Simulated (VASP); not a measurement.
Level of theory: vdW-DF2, VASP's PBE PAW potentials (set 64) (plane waves; VASP).

VASP input:

INCAR:
```
! general
SYSTEM   = Be2C
PREC     = Accurate
ENCUT    = 520
LREAL    = F
LASPH    = T
ICHARG   = 11

! electronic loop
EDIFF    = 1E-7
NELM     = 100
ALGO     = Normal

! smearing
ISMEAR   = 0
SIGMA    = 0.05

! functional
GGA      = ML
LUSE_VDW = T
AGGAC    = 0.0
ZAB_VDW  = -1.8867

! output
LWAVE    = F
LCHARG   = F
LORBIT   = 11
```

KPOINTS:
```
k-points along high-symmetry lines
15
Line-mode
Reciprocal
  0.000000   0.000000   0.000000 ! GAMMA
  0.500000   0.000000   0.500000 ! X

  0.500000   0.000000   0.500000 ! X
  0.625000   0.250000   0.625000 ! U

  0.375000   0.375000   0.750000 ! K
  0.000000   0.000000   0.000000 ! GAMMA

  0.000000   0.000000   0.000000 ! GAMMA
  0.500000   0.500000   0.500000 ! L

  0.500000   0.500000   0.500000 ! L
  0.500000   0.250000   0.750000 ! W

  0.500000   0.250000   0.750000 ! W
  0.500000   0.000000   0.500000 ! X
```

**POSCAR**
```
Be2C
1
    0.0000000000     2.1763821167     2.1763821167
    2.1763821167     0.0000000000     2.1763821167
    2.1763821167     2.1763821167     0.0000000000
Be C
2 1
Direct
  0.2500000000   0.2500000000   0.2500000000
  0.7500000000   0.7500000000   0.7500000000
  0.0000000000   0.0000000000   0.0000000000
```

POTCAR, in this order: Be C (PBE.64 set). Program: vasp_std. Read from the step before: CHGCAR.

What VASP printed:

**OSZICAR**
```
       N       E                     dE             d eps       ncg     rms          rms(c)
DAV:   1     0.958093287726E+01    0.95809E+01   -0.41587E+03  1448   0.914E+02
DAV:   2    -0.119810448398E+02   -0.21562E+02   -0.20415E+02  2224   0.122E+02
DAV:   3    -0.124472435702E+02   -0.46620E+00   -0.36424E+00  1824   0.161E+01
DAV:   4    -0.124495571403E+02   -0.23136E-02   -0.23136E-02  2328   0.115E+00
DAV:   5    -0.124495636496E+02   -0.65093E-05   -0.65093E-05  1808   0.315E-02
DAV:   6    -0.124495636994E+02   -0.49804E-07   -0.49804E-07  2312   0.197E-03
   1 F= -.12449564E+02 E0= -.12449564E+02  d E =-.116491E-17
```

### OUTCAR
```
 val. band max:        7.5590003760   @ k =   0.0000   0.0000   0.0000

 cond. band min:       9.3351185902   @ k =   0.5000   0.0000   0.5000



 k-point     1 :       0.0000    0.0000    0.0000
  band No.  band energies     occupation
      1      -7.1180      2.00000
      2       7.5590      2.00000
      3       7.5590      2.00000
      4       7.5590      2.00000
      5      11.7727      0.00000
      6      11.7727      0.00000
      7      11.7727      0.00000
      8      14.6129      0.00000

 k-point     2 :       0.0357    0.0000    0.0357
  band No.  band energies     occupation
      1      -7.0916      2.00000
      2       7.4204      2.00000
      3       7.4204      2.00000
      4       7.4678      2.00000
      5      11.7918      0.00000
      6      11.9375      0.00000
      7      11.9375      0.00000
      8      14.6676      0.00000

 k-point     3 :       0.0714    0.0000    0.0714
  band No.  band energies     occupation
      1      -7.0128      2.00000
      2       7.0607      2.00000
      3       7.0607      2.00000
      4       7.2082      2.00000
      5      11.8480      0.00000
      6      12.3749      0.00000
      7      12.3749      0.00000
      8      14.7820      0.00000

 k-point     4 :       0.1071    0.0000    0.1071
  band No.  band energies     occupation
      1      -6.8822      2.00000
      2       6.5824      2.00000
      3       6.5824      2.00000
      4       6.8141      2.00000
      5      11.9393      0.00000
      6      12.9808      0.00000
      7      12.9808      0.00000
      8      14.7968      0.00000

 k-point     5 :       0.1429    0.0000    0.1429
  band No.  band energies     occupation
      1      -6.7008      2.00000
      2       6.0612      2.00000
      3       6.0612      2.00000
      4       6.3221      2.00000
      5      12.0618      0.00000
      6      13.6774      0.00000
      7      13.6774      0.00000
      8      14.4877      0.00000
...
```

The density is held fixed in this step, so its total energy and stress have no physical meaning.

The compound is Be2C in the antifluorite structure. It was relaxed first.
